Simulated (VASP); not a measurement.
MoS2 (space group P-6m2): the band gap from VASP (plane waves, PAW) at several levels of theory. Gaps are without spin-orbit coupling. Each level names its cell: its own relaxed one, PBE's, or the starting one. A gap is the smallest over the k-mesh and a band path; hybrids may have named points in place of the path, and GW has the mesh alone. mBJ is a potential without an energy functional, so only the levels count. Without a dispersion term in the relaxation, distances and binding between the weakly bound layers, chains or molecules are unreliable, and so is what depends on them.

| level | band gap (eV) |
|---|---|
| mBJ (TB09) (PBE cell) | 1.48 |
| HSE06 (PBE cell) | 1.94 |

The cell of the mBJ (TB09) (PBE cell) run:

```xyz
3
Lattice="3.1806 0.0000 0.0000 -1.5903 2.7545 0.0000 0.0000 0.0000 7.1801" Properties=species:S:1:pos:R:3 pbc="T T T"
Mo     0.0000     0.0000     0.0000
S      0.0000     1.8363     1.5627
S      0.0000     1.8363     5.6174
```

Only levels that ran to the end are used. Left out are those held back, those with too coarse a band path, GW runs whose mesh misses a band edge, hybrids' fits of cells that aren't cubic and levels without matching references; a question may draw on a part of the rest.

The structure started from a computed database's MoS2 entry (P-6m2), a single layer with a repeat of 17.33 Å along c. PBE's relaxation without dispersion brought the repeat to 7.18 Å. The gaps are thus those of a hypothetical crystal with one layer per cell, each stacked directly above the next, and not of natural 2H bulk MoS2 or an isolated monolayer.
